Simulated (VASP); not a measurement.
# LuAs (F-43m) in VASP: further runs

Runs on LuAs. Level: r2SCAN. Tasks: single point.

Program: VASP 6.6.1. These are calculated values, not measurements. Logs are shortened: lines on timing, memory, paths and dates and some standing lists are left out, and cuts for length are marked.

## (1) The cell of the first run

Symmetry: F-43m, No. 216, cubic system. The conventional cell has a = 6.311 Å, b = 6.311 Å, c = 6.311 Å, α = 90.00°, β = 90.00°, γ = 90.00°. Within 3.6 Å of Lu (site symmetry -43m) lie 4 As at 2.73 Å. Within 3.6 Å of As (site symmetry -43m) lie 4 Lu at 2.73 Å.

## (2) Single point, r2SCAN

POSCAR reads:

```
LuAs
1.0
    0.0000000000      3.1553796737      3.1553796737
    3.1553796737      0.0000000000      3.1553796737
    3.1553796737      3.1553796737      0.0000000000
Lu As
1 1
Direct
    0.0000000000      0.0000000000      0.0000000000
    0.2500000000      0.2500000000      0.2500000000
```

INCAR.step1 reads:

```
SYSTEM = LuAs
PREC = Accurate
ENCUT = 560
ISMEAR = 0
SIGMA = 0.01
LREAL = .FALSE.
LASPH = .TRUE.
NELM = 120
NBANDS = 27
GGA = PE
ALGO = Normal
EDIFF = 1E-5
LWAVE = .TRUE.
LCHARG = .FALSE.
GGA_COMPAT = .FALSE.
```

INCAR.step2 reads:

```
SYSTEM = LuAs
PREC = Accurate
ENCUT = 560
EDIFF = 1E-6
ISMEAR = 0
SIGMA = 0.01
LREAL = .FALSE.
LASPH = .TRUE.
NELM = 120
ALGO = Normal
ISIF = 2
LWAVE = .FALSE.
LCHARG = .FALSE.
METAGGA = R2SCAN
LMIXTAU = .TRUE.
NBANDS = 27
ISTART = 1
GGA_COMPAT = .FALSE.
```

KPOINTS reads:

```
regular mesh
0
G
  8 8 8
  0 0 0
```

Potentials or basis: VASP PAW PBE potentials, release 64 (Lu, As_d).

Run with:

```bash
> cat potpaw_PBE.64/Lu/POTCAR potpaw_PBE.64/As_d/POTCAR > POTCAR
> cp INCAR.step1 INCAR
> mpirun -np 1 vasp_std > vasp.out
> cp INCAR.step2 INCAR
> mpirun -np 1 vasp_std > vasp.out
```

OUTCAR:

```text
SYSTEM = LuAs
   PREC = Accurate
   ENCUT = 560
   EDIFF = 1E-6
   ISMEAR = 0
   LREAL = .FALSE.
   LASPH = .TRUE.
   NELM = 120
   ISIF = 2
   METAGGA = R2SCAN
   ISTART = 1

 ion  position               nearest neighbor table
   1  0.000  0.000  0.000-   2 2.73   2 2.73   2 2.73   2 2.73
   2  0.250  0.250  0.250-   1 2.73   1 2.73   1 2.73   1 2.73

  LATTYP: Found a face centered cubic cell.
 ALAT       =     6.3107593474

  Lattice vectors:

 A1 = (   0.0000000000,   3.1553796737,   3.1553796737)
 A2 = (   3.1553796737,   0.0000000000,   3.1553796737)
 A3 = (   3.1553796737,   3.1553796737,   0.0000000000)

Analysis of symmetry for initial positions (statically):
=====================================================================
 Subroutine PRICEL returns:
 Original cell was already a primitive cell.

 Routine SETGRP: Setting up the symmetry group for a
 face centered cubic supercell.

 Subroutine GETGRP returns: Found 24 space group operations
 (whereof 24 operations were pure point group operations)
 out of a pool of 48 trial point group operations.

The static configuration has the point symmetry T_d .

Analysis of symmetry for dynamics (positions and initial velocities):
=====================================================================
 Subroutine PRICEL returns:
 Original cell was already a primitive cell.

 Routine SETGRP: Setting up the symmetry group for a
 face centered cubic supercell.

 Subroutine GETGRP returns: Found 24 space group operations
 (whereof 24 operations were pure point group operations)
 out of a pool of 48 trial point group operations.

The dynamic configuration has the point symmetry T_d .

 Subroutine INISYM returns: Found 24 space group operations
 (whereof 24 operations are pure point group operations),
 and found     1 'primitive' translations

----------------------------------------------------------------------------------------

                                     Primitive cell

  volume of cell :      62.8326

  direct lattice vectors                    reciprocal lattice vectors
     0.000000000  3.155379674  3.155379674    -0.158459536  0.158459536  0.158459536
     3.155379674  0.000000000  3.155379674     0.158459536 -0.158459536  0.158459536
     3.155379674  3.155379674  0.000000000     0.158459536  0.158459536 -0.158459536

  length of vectors
     4.462380729  4.462380729  4.462380729     0.274459968  0.274459968  0.274459968

  position of ions in fractional coordinates (direct lattice)
     0.000000000  0.000000000  0.000000000
     0.250000000  0.250000000  0.250000000

  ion indices of the primitive-cell ions
   primitive index   ion index
                 1           1
                 2           2

----------------------------------------------------------------------------------------

 KPOINTS: regular mesh

Automatic generation of k-mesh.
 Grid dimensions read from file:
 generate k-points for:    8    8    8

 Generating k-lattice:

  Cartesian coordinates                     Fractional coordinates (reciprocal lattice)
    -0.019807442  0.019807442  0.019807442     0.125000000  0.000000000  0.000000000
     0.019807442 -0.019807442  0.019807442     0.000000000  0.125000000  0.000000000
     0.019807442  0.019807442 -0.019807442     0.000000000  0.000000000  0.125000000

  Length of vectors
     0.034307496  0.034307496  0.034307496

  Shift w.r.t. Gamma in fractional coordinates (k-lattice)
     0.000000000  0.000000000  0.000000000

 Subroutine IBZKPT returns following result:
 ===========================================

 Found     29 irreducible k-points:

 Following reciprocal coordinates:
            Coordinates               Weight
  0.000000  0.000000  0.000000      1.000000
  0.125000  0.000000  0.000000      8.000000
  0.250000  0.000000  0.000000      8.000000
  0.375000  0.000000  0.000000      8.000000
  0.500000  0.000000  0.000000      4.000000
  0.125000  0.125000  0.000000      6.000000
[... 16 lines left out ...]
  0.500000  0.250000  0.125000     48.000000
 -0.375000  0.250000  0.125000     24.000000
 [... further k-points ...]
   k-points           NKPTS =     29   k-points in BZ     NKDIM =     29   number of bands    NBANDS=     27
   number of dos      NEDOS =    301   number of ions     NIONS =      2
   total plane-waves  NPLWV =  46656
   dimension x,y,z NGX =    36 NGY =   36 NGZ =   36
   dimension x,y,z NGXF=    72 NGYF=   72 NGZF=   72
   ions per type =               1   1
   NGX,Y,Z   is equivalent  to a cutoff of  13.41, 13.41, 13.41 a.u.
   NGXF,Y,Z  is equivalent  to a cutoff of  26.82, 26.82, 26.82 a.u.
 SYSTEM =  LuAs
   PREC   = accura    normal or accurate (medium, high low for compatibility)
   ISTART =      1    job   : 0-new  1-cont  2-samecut
   ICHARG =      0    charge: 1-file 2-atom 10-const
   ISPIN  =      1    spin polarized calculation?
   LNONCOLLINEAR =      F non collinear calculations
   LSORBIT =      F    spin-orbit coupling
   LASPH  =      T    aspherical Exc in radial PAW
   ENCUT  =  560.0 eV  41.16 Ry    6.42 a.u.   8.61  8.61  8.61*2*pi/ulx,y,z
   NELM   =    120;   NELMIN=  2; NELMDL=  0     # of ELM steps
   EDIFF  = 0.1E-05   stopping-criterion for ELM
   LREAL  =      F    real-space projection
   EDIFFG = 0.1E-04   stopping-criterion for IOM
   NSW    =      0    number of steps for IOM
   IBRION =     -1    ionic relax: 0-MD 1-quasi-New 2-CG
   NFREE  =      0    steps in history (QN), initial steepest desc. (CG)
   ISIF   =      2    stress and relaxation
   ISYM   =      2    0-nonsym 1-usesym 2-fastsym
   POTIM  = 0.5000    time-step for ionic-motion
   TEBEG  =    0.0;   TEEND  =   0.0 temperature during run
   PSTRESS=    0.0 pullay stress
   NELECT =      40.0000    total number of electrons
   NUPDOWN=      -1.0000    fix difference up-down
   EMIN   =  10.00;   EMAX   =-10.00  energy-range for DOS
   EFERMI =   0.00;   METHOD = LEGACY
   ISMEAR =     0;   SIGMA  =   0.01  broadening in eV -4-tet -1-fermi 0-gaus
   EFERMI_NEDOS =   21; number of points for ismear=-14 and -15
   IALGO  =     38    algorithm
   IMIX   =      4    mixing-type and parameters
     AMIX     =   0.40;   BMIX     =  1.00
     AMIX_MAG =   1.60;   BMIX_MAG =  1.00
  volume/ion in A,a.u.               =      31.42       212.01
  Fermi-wavevector in a.u.,A,eV,Ry     =   1.408315  2.661330 26.985139  1.983352
  Thomas-Fermi vector in A             =   2.530485
   LORBIT       =      0    0 simple, 1 ext, 2 COOP (PROOUT), +10 PAW based schemes
   METAGGA = R2SCAN    functional components
   LHFCALC =     F    Hartree Fock is set to
   AEXX    =    0.0000 exact exchange contribution
   IVDW    =     0    specifies the selected vdW correction
   LEPSILON=     F    determine dielectric tensor
   LRPA    =     F    only Hartree local field effects (RPA)
 non-spin polarized calculation
 Gauss-broadening in eV      SIGMA  =   0.01
  energy-cutoff  :      560.00
  volume of cell :       62.83
 maximum number of plane-waves:      1924
 NGX is ok and might be reduce to    36
   NGX = 17   NGY = 17   NGZ = 17

 number of electron      39.9999988 magnetization

 Free energy of the ion-electron system (eV)
  ---------------------------------------------------
  ext. energy  EPLUGINS =         0.00000000
  ---------------------------------------------------
  free energy    TOTEN  =       -55.14812845 eV

  energy without entropy =      -55.14812845  energy(sigma->0) =      -55.14812845

 E-fermi :  -0.0940     XC(G=0):  -9.9134

 val. band max:       -0.1599183619   @ k =   0.5000   0.5000   0.0000
 cond. band min:       1.8186834672   @ k =   0.5000   0.5000   0.0000
 fundamental gap:      1.9786018290
 Fermi energy:        -0.0939623556

 k-point     1 :       0.0000    0.0000    0.0000
  band No.  band energies     occupation
      1     -57.0702      2.00000
      2     -33.8581      2.00000
      3     -33.8581      2.00000
      4     -33.8581      2.00000
      5     -33.8445      2.00000
      6     -33.8445      2.00000
[... 19 lines left out ...]
     26       7.8658      0.00000
     27       9.3599      0.00000

 k-point     2 :       0.1250    0.0000    0.0000
  band No.  band energies     occupation
      1     -57.0700      2.00000
      2     -33.8580      2.00000
      3     -33.8580      2.00000
      4     -33.8576      2.00000
      5     -33.8445      2.00000
      6     -33.8445      2.00000
[... 19 lines left out ...]
     26       7.9994      0.00000
     27       8.5788      0.00000

 k-point     3 :       0.2500    0.0000    0.0000
  band No.  band energies     occupation
      1     -57.0698      2.00000
      2     -33.8577      2.00000
      3     -33.8577      2.00000
      4     -33.8564      2.00000
      5     -33.8445      2.00000
      6     -33.8445      2.00000
[... 19 lines left out ...]
     26       7.4613      0.00000
     27       8.0321      0.00000

 k-point     4 :       0.3750    0.0000    0.0000
  band No.  band energies     occupation
      1     -57.0695      2.00000
      2     -33.8574      2.00000
      3     -33.8574      2.00000
      4     -33.8552      2.00000
      5     -33.8445      2.00000
      6     -33.8445      2.00000
[... 19 lines left out ...]
     26       6.4240      0.00000
     27       8.9785      0.00000

 k-point     5 :       0.5000    0.0000    0.0000
  band No.  band energies     occupation
      1     -57.0694      2.00000
      2     -33.8573      2.00000
      3     -33.8573      2.00000
      4     -33.8547      2.00000
      5     -33.8445      2.00000
      6     -33.8445      2.00000
[... 19 lines left out ...]
     26       5.7968      0.00000
     27      10.2308      0.00000

 k-point     6 :       0.1250    0.1250    0.0000
  band No.  band energies     occupation
      1     -57.0700      2.00000
      2     -33.8579      2.00000
      3     -33.8579      2.00000
      4     -33.8576      2.00000
      5     -33.8446      2.00000
      6     -33.8445      2.00000
[... 444 lines left out ...]
      1     -57.0691      2.00000
      2     -33.8564      2.00000
      3     -33.8564      2.00000
      4     -33.8546      2.00000
      5     -33.8449      2.00000
      6     -33.8442      2.00000
[... 19 lines left out ...]
     26       9.3276      0.00000
     27      10.1491      0.00000

 k-point    22 :       0.3750    0.2500    0.1250
  band No.  band energies     occupation
      1     -57.0696      2.00000
      2     -33.8574      2.00000
      3     -33.8572      2.00000
      4     -33.8559      2.00000
      5     -33.8446      2.00000
      6     -33.8444      2.00000
[... 19 lines left out ...]
     26       7.3507      0.00000
     27       8.5684      0.00000

 k-point    23 :       0.5000    0.2500    0.1250
  band No.  band energies     occupation
      1     -57.0694      2.00000
      2     -33.8571      2.00000
      3     -33.8569      2.00000
      4     -33.8549      2.00000
      5     -33.8446      2.00000
      6     -33.8444      2.00000
[... 19 lines left out ...]
     26       7.1032      0.00000
     27       9.0357      0.00000

 k-point    24 :      -0.3750    0.2500    0.1250
  band No.  band energies     occupation
      1     -57.0693      2.00000
      2     -33.8570      2.00000
      3     -33.8568      2.00000
      4     -33.8545      2.00000
      5     -33.8446      2.00000
      6     -33.8445      2.00000
[... 19 lines left out ...]
     26       7.0807      0.00000
     27       9.9918      0.00000

 [... further k-points ...]

------------------------ aborting loop because EDIFF is reached ----------------------------------------

  FORCE on cell =-STRESS in cart. coord.  units (eV):
  Direction    XX          YY          ZZ          XY          YZ          ZX
  --------------------------------------------------------------------------------------
  -------------------------------------------------------------------------------------
  Total        0.1049114      0.1049114      0.1049114      0.0000000      0.0000000     -0.0000000
  in kB        2.6751510      2.6751510      2.6751510      0.0000000      0.0000000     -0.0000000
  external PRESSURE =       2.6751510 kB  Pullay stress =       0.0000000 kB

 VOLUME and BASIS-vectors are now :
 -----------------------------------------------------------------------------
  energy-cutoff  :      560.00
  volume of cell :       62.83
      direct lattice vectors                 reciprocal lattice vectors
     0.000000000  3.155379674  3.155379674    -0.158459536  0.158459536  0.158459536
     3.155379674  0.000000000  3.155379674     0.158459536 -0.158459536  0.158459536
     3.155379674  3.155379674  0.000000000     0.158459536  0.158459536 -0.158459536

 POSITION                                       TOTAL-FORCE (eV/Angst)
 -----------------------------------------------------------------------------------
      0.00000      0.00000      0.00000        -0.000000     -0.000000     -0.000000
      1.57769      1.57769      1.57769         0.000000      0.000000      0.000000
 -----------------------------------------------------------------------------------
    total drift:                                0.000001      0.000001      0.000001

  FREE ENERGIE OF THE ION-ELECTRON SYSTEM (eV)
  ---------------------------------------------------
  free  energy   TOTEN  =       -55.1481284546 eV

  energy  without entropy=      -55.1481284546  energy(sigma->0) =      -55.14812845
```

It took 3.5 min on 1 thread of Intel Xeon Platinum 8259CL at 2.50GHz (Skylake/Cascade Lake), shared host; peak memory 0.25 GiB.

Results:

- Free energy: -55.1481 eV
- Pressure: 0.3 GPa
- Band gap on the k mesh: 1.98 eV

Levels at points of the mesh, in eV from the valence-band top:
| k point | band 16 | band 17 | band 18 | band 19 | band 20 | band 21 | band 22 | band 23 | band 24 | band 25 |
| --- | --- | --- | --- | --- | --- | --- | --- | --- | --- | --- |
| (0.00, 0.00, 0.00) | -4.05 | -4.05 | -0.62 | -0.62 | -0.62 | 3.18 | 4.17 | 4.17 | 8.03 | 8.03 |
| (0.50, 0.00, 0.00) | -4.05 | -4.05 | -2.13 | -0.34 | -0.34 | 3.96 | 4.54 | 4.54 | 5.75 | 5.96 |
| (0.50, 0.50, 0.00) | -4.06 | -4.04 | -2.33 | 0.00 | 0.00 | 1.98 | 3.68 | 5.28 | 5.28 | 5.31 |

Caveat: the structure was generated, so it needn't be the stable form of LuAs; the PAW data sets were made with another functional, which shifts forces and pressure a little; spin-orbit coupling is left out, which moves the levels of the heavy elements.

## (3) Single point, r2SCAN (strain -1.0%)

POSCAR reads:

```
LuAs
1.0
    0.0000000000      3.1238258770      3.1238258770
    3.1238258770      0.0000000000      3.1238258770
    3.1238258770      3.1238258770      0.0000000000
Lu As
1 1
Direct
    0.0000000000      0.0000000000      0.0000000000
    0.2500000000      0.2500000000      0.2500000000
```

INCAR.step1 reads:

```
SYSTEM = LuAs
PREC = Accurate ; ENCUT = 560
ISMEAR = 0 ; SIGMA = 0.01
LREAL = .False. ; LASPH = .True.
NELM = 120 ; NBANDS = 27
GGA = PE ; ALGO = Normal
EDIFF = 1E-5 ; LWAVE = .True.
LCHARG = .False. ; GGA_COMPAT = .False.
```

INCAR.step2 reads:

```
SYSTEM = LuAs
PREC = Accurate ; ENCUT = 560
EDIFF = 1E-6 ; ISMEAR = 0
SIGMA = 0.01 ; LREAL = .False.
LASPH = .True. ; NELM = 120
ALGO = Normal ; ISIF = 2
LWAVE = .False. ; LCHARG = .False.
METAGGA = R2SCAN ; LMIXTAU = .True.
NBANDS = 27 ; ISTART = 1
GGA_COMPAT = .False.
```

KPOINTS reads:

```
regular mesh
0
Gamma
  8 8 8
  0 0 0
```

Potentials or basis: VASP PAW PBE potentials, release 64 (Lu, As_d).

Run with:

```bash
> cat potpaw_PBE.64/Lu/POTCAR potpaw_PBE.64/As_d/POTCAR > POTCAR
> cp INCAR.step1 INCAR
> mpirun -np 1 vasp_std > vasp.out
> cp INCAR.step2 INCAR
> mpirun -np 1 vasp_std > vasp.out
```

Run time: 4.8 min. Hardware: 1 thread of Intel Xeon Platinum 8259CL at 2.50GHz (Skylake/Cascade Lake), shared host; peak memory 0.25 GiB.

The run converged. Its results:

* Free energy: -55.1339 eV
* Pressure: 2.0 GPa
* Band gap on the k mesh: 1.94 eV

Levels at points of the mesh, in eV from the valence-band top:
```
           k point  band 16  band 17  band 18  band 19  band 20  band 21  band 22  band 23  band 24  band 25
(0.00, 0.00, 0.00)    -3.97    -3.97    -0.68    -0.68    -0.68     3.30     4.20     4.20     8.15     8.15
(0.50, 0.00, 0.00)    -3.98    -3.97    -2.19    -0.38    -0.38     4.02     4.59     4.59     5.85     6.06
(0.50, 0.50, 0.00)    -3.98    -3.96    -2.41     0.00     0.00     1.94     3.74     5.36     5.36     5.40
```

Caveat: the cell differs from its parent crystal (strain -1.0%); the structure was generated, so it needn't be the stable form of LuAs; the PAW data sets were made with another functional, which shifts forces and pressure a little; spin-orbit coupling is left out, which moves the levels of the heavy elements.
